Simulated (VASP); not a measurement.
# A VASP study of W (Tungsten) (PBE): structure first, properties next, part 3 of 5

What structure and properties does PBE give W (Tungsten), and how near are they to the measured ones? The start is a cell from a database of measured crystal structures.

VASP 6.6.1, plane waves and PAW; the level of theory is named at each step.

Still holding for the runs below: The k-mesh is coarse for a metal.

So far. Step 5 (Density of states (PBE)): The finer mesh and the other smearing move the Fermi level by -0.02 eV from the 9×9×9 run, a small shift, which tests the Fermi level alone. Of the states within 0.3 eV of the Fermi level, the largest shares in the PAW spheres are W d 78 % and W p 13 %. The rest lies in smaller channels or between the spheres. Step 6 (Volume scan with PBE, volume scale 0.94): The pressure here is 22.28 GPa.

**7. Volume scan with PBE, volume scale 0.96**

Level of this step: PBE; plane waves and PAW (W) (VASP).

Input file INCAR:

```
SYSTEM = W
PREC = Accurate
ENCUT = 400
EDIFF = 1E-06
NELM = 100
ISMEAR = 1
SIGMA = 0.2
LREAL = .FALSE.
ALGO = Normal
GGA = PE
NBANDS = 9
LORBIT = 11
LWAVE = .FALSE.
LCHARG = .FALSE.
KPAR = 2
ISIF = 2
```

Input file POSCAR:

```
W
1.0
   -1.5638811551      1.5638811551      1.5638811551
    1.5638811551     -1.5638811551      1.5638811551
    1.5638811551      1.5638811551     -1.5638811551
W
1
Direct
    0.0000000000      0.0000000000      0.0000000000
```

Input file KPOINTS:

```
Automatic mesh
0
Gamma
9 9 9
0 0 0
```

PAW data sets: W (PBE family, release 64).

Launch:

```bash
$ mpirun -np 2 vasp_std
```

The program printed:

```text
[... set-up lines as in an earlier step ...]
 entering main loop
       N       E                     dE             d eps       ncg     rms          rms(c)
DAV:   1     0.340374302913E+01    0.34037E+01   -0.24984E+03   646   0.452E+02
DAV:   2    -0.133637778899E+02   -0.16768E+02   -0.15951E+02   717   0.113E+02
DAV:   3    -0.136501705263E+02   -0.28639E+00   -0.28565E+00   722   0.120E+01
DAV:   4    -0.136507846784E+02   -0.61415E-03   -0.61411E-03   742   0.607E-01
DAV:   5    -0.136507863476E+02   -0.16692E-05   -0.16696E-05   698   0.261E-02    0.217E+01
DAV:   6    -0.131919428900E+02    0.45884E+00   -0.30171E-01   695   0.358E+00    0.110E+01
DAV:   7    -0.130052366813E+02    0.18671E+00   -0.39733E-01   728   0.395E+00    0.293E-01
DAV:   8    -0.130041344284E+02    0.11023E-02   -0.21495E-03   661   0.365E-01    0.175E-01
DAV:   9    -0.130038152925E+02    0.31914E-03   -0.30617E-04   743   0.808E-02    0.458E-02
DAV:  10    -0.130038172929E+02   -0.20003E-05   -0.20425E-05   723   0.324E-02    0.178E-02
DAV:  11    -0.130038159306E+02    0.13623E-05   -0.39287E-07   430   0.822E-03    0.396E-03
DAV:  12    -0.130038159886E+02   -0.58033E-07   -0.15645E-08   335   0.112E-03
   1 F= -.13003816E+02 E0= -.13002115E+02  d E =-.510372E-02
```

Wall time 2.6 s (2 MPI ranks of AMD EPYC 7R43, shared host); peak memory 0.16 GiB; 3.9 s of CPU time.

Parts of OUTCAR (step 7):

```text
   ENCUT  =  400.0 eV  29.40 Ry    5.42 a.u.   4.42  4.42  4.42*2*pi/ulx,y,z

   NELECT =       6.0000    total number of electrons

 E-fermi :   8.2706

 k-point     1 :       0.0000    0.0000    0.0000
  band No.  band energies     occupation
      1      -1.5990      2.00000
      2       6.9153      2.00000
      3       6.9153      2.00000
      4       6.9153      2.00000
      5      10.5283     -0.00000
      6      10.5283     -0.00000
      7      23.5581      0.00000
      8      23.5581      0.00000
      9      23.5581      0.00000

  Total        1.3418634      1.3418634      1.3418634      0.0000000     -0.0000000     -0.0000000
  in kB      140.5230753    140.5230753    140.5230753      0.0000000     -0.0000000     -0.0000000
  external PRESSURE =     140.5230753 kB  Pullay stress =       0.0000000 kB

 POSITION                                       TOTAL-FORCE (eV/Angst)
 -----------------------------------------------------------------------------------
      0.00000      0.00000      0.00000        -0.000000      0.000000     -0.000000
 -----------------------------------------------------------------------------------
    total drift:                                0.000000     -0.000000      0.000000

  FREE ENERGIE OF THE ION-ELECTRON SYSTEM (eV)
  ---------------------------------------------------
  free  energy   TOTEN  =       -13.0038159886 eV

  energy  without entropy=      -12.9987122711  energy(sigma->0) =      -13.00211475

[... 4 parts as in an earlier step ...]

[... 12 further parts left out ...]
```

Numbers from this step:

```yaml
scf_cycles: 12
free_energy_toten: -13.00 eV
energy_at_zero_smearing: -13.00 eV
fermi_energy: 8.271 eV
pressure: 14.05 GPa
```

The pressure falls from 22.28 to 14.05 GPa.

The run ends at a pressure of 14.05 GPa.

**8. Volume scan with PBE, volume scale 0.98**

INCAR is that of step 7.

Input file POSCAR:

```
W
1.0
   -1.5746668832      1.5746668832      1.5746668832
    1.5746668832     -1.5746668832      1.5746668832
    1.5746668832      1.5746668832     -1.5746668832
W
1
Direct
    0.0000000000      0.0000000000      0.0000000000
```

KPOINTS is that of step 7.

Launch:

```bash
$ mpirun -np 2 vasp_std
```

The program printed:

```text
[... set-up lines as in an earlier step ...]
 entering main loop
       N       E                     dE             d eps       ncg     rms          rms(c)
DAV:   1     0.151488313610E+01    0.15149E+01   -0.25446E+03   654   0.458E+02
DAV:   2    -0.134187050314E+02   -0.14934E+02   -0.14435E+02   738   0.111E+02
DAV:   3    -0.136901933440E+02   -0.27149E+00   -0.27023E+00   703   0.118E+01
DAV:   4    -0.136909122272E+02   -0.71888E-03   -0.71884E-03   758   0.698E-01
[...]
DAV:  10    -0.130243928489E+02   -0.86504E-06   -0.30306E-05   761   0.388E-02    0.169E-02
DAV:  11    -0.130243910850E+02    0.17639E-05   -0.57739E-07   425   0.980E-03    0.467E-03
DAV:  12    -0.130243911616E+02   -0.76649E-07   -0.19580E-08   353   0.138E-03
   1 F= -.13024391E+02 E0= -.13022670E+02  d E =-.516315E-02
```

The job ended after 2.4 s (2 MPI ranks; peak memory 0.17 GiB).

From OUTCAR (step 8):

```text
  Total        0.6468768      0.6468768      0.6468768      0.0000000     -0.0000000      0.0000000
  in kB       66.3599561     66.3599561     66.3599561      0.0000000     -0.0000000      0.0000000
  external PRESSURE =      66.3599561 kB  Pullay stress =       0.0000000 kB

 POSITION                                       TOTAL-FORCE (eV/Angst)
 -----------------------------------------------------------------------------------
      0.00000      0.00000      0.00000        -0.000000      0.000000      0.000000
 -----------------------------------------------------------------------------------
    total drift:                                0.000000     -0.000000      0.000000

  FREE ENERGIE OF THE ION-ELECTRON SYSTEM (eV)
  ---------------------------------------------------
  free  energy   TOTEN  =       -13.0243911616 eV

  energy  without entropy=      -13.0192280091  energy(sigma->0) =      -13.02267011

[... 1 part as in an earlier step ...]

[... 2 further parts left out ...]
[key lines of the parts left out:]
E-fermi :   8.0413
```

The pressure falls from 14.05 to 6.64 GPa.

The run ends at a pressure of 6.64 GPa.

**9. Volume scan with PBE, volume scale 1**

INCAR is that of step 8.

Input file POSCAR:

```
W
1.0
   -1.5853068471      1.5853068471      1.5853068471
    1.5853068471     -1.5853068471      1.5853068471
    1.5853068471      1.5853068471     -1.5853068471
W
1
Direct
    0.0000000000      0.0000000000      0.0000000000
```

KPOINTS is that of step 8.

Launch:

```bash
$ mpirun -np 2 vasp_std
```

The program printed:

```text
[... set-up lines as in an earlier step ...]
 entering main loop
       N       E                     dE             d eps       ncg     rms          rms(c)
DAV:   1     0.368926670169E+01    0.36893E+01   -0.25627E+03   638   0.462E+02
DAV:   2    -0.133657236955E+02   -0.17055E+02   -0.16082E+02   732   0.114E+02
DAV:   3    -0.137163693792E+02   -0.35065E+00   -0.34705E+00   719   0.131E+01
DAV:   4    -0.137172847673E+02   -0.91539E-03   -0.91535E-03   737   0.750E-01
[...]
DAV:  10    -0.130309907457E+02   -0.71627E-06   -0.31581E-05   758   0.397E-02    0.181E-02
DAV:  11    -0.130309886390E+02    0.21067E-05   -0.68393E-07   449   0.104E-02    0.542E-03
DAV:  12    -0.130309887167E+02   -0.77702E-07   -0.20143E-08   349   0.153E-03
   1 F= -.13030989E+02 E0= -.13029160E+02  d E =-.548500E-02
```

Run time: 2.6 s. Hardware: 2 MPI ranks; peak memory 0.17 GiB; 3.9 s of CPU time.

From OUTCAR (step 9):

```text
  Total        0.0006420      0.0006420      0.0006420      0.0000000      0.0000000      0.0000000
  in kB        0.0645426      0.0645426      0.0645426      0.0000000      0.0000000      0.0000000
  external PRESSURE =       0.0645426 kB  Pullay stress =       0.0000000 kB

  FREE ENERGIE OF THE ION-ELECTRON SYSTEM (eV)
  ---------------------------------------------------
  free  energy   TOTEN  =       -13.0309887167 eV

  energy  without entropy=      -13.0255037191  energy(sigma->0) =      -13.02916038

[... 3 parts as in an earlier step ...]

[... 1 further part left out ...]
[key lines of the parts left out:]
E-fermi :   7.8179
```

The pressure falls from 6.64 to 0.01 GPa.

The run ends at a pressure of 0.01 GPa.

**10. Volume scan with PBE, volume scale 1.02**

INCAR is that of step 9.

Input file POSCAR:

```
W
1.0
   -1.5958058739      1.5958058739      1.5958058739
    1.5958058739     -1.5958058739      1.5958058739
    1.5958058739      1.5958058739     -1.5958058739
W
1
Direct
    0.0000000000      0.0000000000      0.0000000000
```

KPOINTS is that of step 9.

Launch:

```bash
$ mpirun -np 2 vasp_std
```

The program printed:

```text
[... set-up lines as in an earlier step ...]
 entering main loop
       N       E                     dE             d eps       ncg     rms          rms(c)
DAV:   1     0.380051184011E+01    0.38005E+01   -0.25095E+03   663   0.462E+02
DAV:   2    -0.133631998815E+02   -0.17164E+02   -0.16422E+02   749   0.115E+02
DAV:   3    -0.137302294884E+02   -0.36703E+00   -0.36631E+00   721   0.127E+01
DAV:   4    -0.137312337752E+02   -0.10043E-02   -0.10043E-02   755   0.801E-01
[...]
DAV:  10    -0.130251368506E+02   -0.25129E-06   -0.32471E-05   762   0.412E-02    0.215E-02
DAV:  11    -0.130251345884E+02    0.22622E-05   -0.80821E-07   434   0.109E-02    0.629E-03
DAV:  12    -0.130251346526E+02   -0.64172E-07   -0.29922E-08   338   0.188E-03
   1 F= -.13025135E+02 E0= -.13023194E+02  d E =-.582328E-02
```

Elapsed: 2.6 s, on 2 MPI ranks; peak memory 0.17 GiB; 3.8 s of CPU time.

Parts of OUTCAR (step 10):

```text
  Total       -0.5997196     -0.5997196     -0.5997196      0.0000000      0.0000000     -0.0000000
  in kB      -59.1096880    -59.1096880    -59.1096880      0.0000000      0.0000000     -0.0000000
  external PRESSURE =     -59.1096880 kB  Pullay stress =       0.0000000 kB

  FREE ENERGIE OF THE ION-ELECTRON SYSTEM (eV)
  ---------------------------------------------------
  free  energy   TOTEN  =       -13.0251346526 eV

  energy  without entropy=      -13.0193113696  energy(sigma->0) =      -13.02319356

[... 2 parts as in an earlier step ...]

[... 2 further parts left out ...]
[key lines of the parts left out:]
E-fermi :   7.5991
```

The pressure falls from 0.01 to -5.91 GPa.

The run ends at a pressure of -5.91 GPa.

**11. Volume scan with PBE, volume scale 1.04**

INCAR is that of step 10.

Input file POSCAR:

```
W
1.0
   -1.6061685401      1.6061685401      1.6061685401
    1.6061685401     -1.6061685401      1.6061685401
    1.6061685401      1.6061685401     -1.6061685401
W
1
Direct
    0.0000000000      0.0000000000      0.0000000000
```

KPOINTS is that of step 10.

Launch:

```bash
$ mpirun -np 2 vasp_std
```

The program printed:

```text
[... set-up lines as in an earlier step ...]
 entering main loop
       N       E                     dE             d eps       ncg     rms          rms(c)
DAV:   1     0.321397730840E+01    0.32140E+01   -0.24376E+03   630   0.445E+02
DAV:   2    -0.133952215941E+02   -0.16609E+02   -0.15884E+02   705   0.113E+02
DAV:   3    -0.137331746828E+02   -0.33795E+00   -0.33753E+00   710   0.131E+01
DAV:   4    -0.137339269017E+02   -0.75222E-03   -0.75219E-03   768   0.713E-01
[...]
DAV:  10    -0.130081342574E+02   -0.11213E-07   -0.32210E-05   716   0.418E-02    0.243E-02
DAV:  11    -0.130081319568E+02    0.23006E-05   -0.88364E-07   504   0.109E-02    0.630E-03
DAV:  12    -0.130081320176E+02   -0.60779E-07   -0.32856E-08   341   0.188E-03
   1 F= -.13008132E+02 E0= -.13006134E+02  d E =-.599517E-02
```

Elapsed: 2.4 s, on 2 MPI ranks; peak memory 0.17 GiB; 3.8 s of CPU time.

From OUTCAR (step 11):

```text
  Total       -1.1598581     -1.1598581     -1.1598581      0.0000000     -0.0000000      0.0000000
  in kB     -112.1197448   -112.1197448   -112.1197448      0.0000000     -0.0000000      0.0000000
  external PRESSURE =    -112.1197448 kB  Pullay stress =       0.0000000 kB

  FREE ENERGIE OF THE ION-ELECTRON SYSTEM (eV)
  ---------------------------------------------------
  free  energy   TOTEN  =       -13.0081320176 eV

  energy  without entropy=      -13.0021368447  energy(sigma->0) =      -13.00613363

[... 2 parts as in an earlier step ...]

[... 2 further parts left out ...]
[key lines of the parts left out:]
E-fermi :   7.3852
```

The pressure falls from -5.91 to -11.21 GPa.

The run ends at a pressure of -11.21 GPa.

**12. Volume scan with PBE, volume scale 1.06**

A prediction first. A least-squares parabola for the 6 pressures of evenly scaled cells so far, P = 0.00 -314.4 t +736 t² GPa with t = ln(V/V₁) and V₁ the volume at scale 1, gives -15.82 GPa at t = +0.0583.

INCAR is that of step 11.

Input file POSCAR:

```
W
1.0
   -1.6163991888      1.6163991888      1.6163991888
    1.6163991888     -1.6163991888      1.6163991888
    1.6163991888      1.6163991888     -1.6163991888
W
1
Direct
    0.0000000000      0.0000000000      0.0000000000
```

KPOINTS is that of step 11.

Launch:

```bash
$ mpirun -np 2 vasp_std
```

The program printed:

```text
[... set-up lines as in an earlier step ...]
 entering main loop
       N       E                     dE             d eps       ncg     rms          rms(c)
DAV:   1     0.218591533577E+01    0.21859E+01   -0.25488E+03   638   0.451E+02
DAV:   2    -0.134554132501E+02   -0.15641E+02   -0.14934E+02   752   0.109E+02
DAV:   3    -0.137256856772E+02   -0.27027E+00   -0.26963E+00   710   0.119E+01
DAV:   4    -0.137264133256E+02   -0.72765E-03   -0.72758E-03   793   0.683E-01
[...]
DAV:  10    -0.129811084631E+02    0.52621E-07   -0.30523E-05   714   0.417E-02    0.257E-02
DAV:  11    -0.129811062354E+02    0.22276E-05   -0.81734E-07   423   0.102E-02    0.596E-03
DAV:  12    -0.129811062909E+02   -0.55447E-07   -0.36736E-08   348   0.204E-03
   1 F= -.12981106E+02 E0= -.12979123E+02  d E =-.594879E-02
```

Run time: 2.6 s. Hardware: 2 MPI ranks; peak memory 0.17 GiB; 3.8 s of CPU time.

Parts of OUTCAR (step 12):

```text
  Total       -1.6851430     -1.6851430     -1.6851430     -0.0000000     -0.0000000      0.0000000
  in kB     -159.8238103   -159.8238103   -159.8238103     -0.0000000     -0.0000000      0.0000000
  external PRESSURE =    -159.8238103 kB  Pullay stress =       0.0000000 kB

  FREE ENERGIE OF THE ION-ELECTRON SYSTEM (eV)
  ---------------------------------------------------
  free  energy   TOTEN  =       -12.9811062909 eV

  energy  without entropy=      -12.9751574997  energy(sigma->0) =      -12.97912336

[... 2 parts as in an earlier step ...]

[... 2 further parts left out ...]
[key lines of the parts left out:]
E-fermi :   7.1769
```

The pressure falls from -11.21 to -15.98 GPa. The parabola predicted -15.82 GPa, +0.17 GPa off.

**13. The series together**

Times are for 2 MPI ranks of AMD EPYC 7R43, shared host. The series side by side:

```csv
no.,volume scale,energy above the lowest point (meV/atom),pressure (GPa),time,memory (GiB)
1,0.94,63.31,22.28,2.4 s,0.17
2,0.96,27.05,14.05,2.6 s,0.16
3,0.98,6.49,6.636,2.4 s,0.17
4,1,0,0.006454,2.6 s,0.17
5,1.02,5.97,-5.911,2.6 s,0.17
6,1.04,23.03,-11.21,2.4 s,0.17
7,1.06,50.04,-15.98,2.6 s,0.17
```

**14. Fit for PBE**

This step: Birch-Murnaghan fit, PBE; plane waves and PAW (VASP 6.6.1).

This step runs nothing: it gathers the runs above.

Numbers from this step:

```
pressure derivative of the bulk modulus : 4.783
r.m.s. error of the fit                 : 1.05e-5 eV/atom
minimum inside the sampled range        : yes
bulk modulus                            : 313.3 GPa
equilibrium volume of the fit           : 15.94 Å³/atom
```

The energy above the fitted minimum by volume:

```csv
volume (Å³/atom),energy above the fitted minimum (eV/atom)
14.981,0.0633
15.299,0.0271
15.618,0.00650
15.937,9.3e-6
16.256,0.00598
16.574,0.0230
16.893,0.0500
```

The fit over cells of fixed shape and fractional positions puts the volume +0.01 % from the relaxed one.

(Continued in part 4 of 5.)

[Lines on the potential files, build, host, timing and source positions are cut from VASP's logs without a mark.]

[Logs are printed without paths, hosts, clocks, repeated set-up lines and the standing remarks that a program may print on its own settings, such as how far it seeks lower states.]

[Hosts, paths, dates, database ids (printed as entryN), source tags and the programs' standing remarks are cut or masked in the printed files.]

[A measured line is paired with the nearest computed mode of its activity, which favours agreement.]

[In band tables of VASP the shares of atoms and orbitals are scaled to a sum of 1 inside the atoms' spheres.]
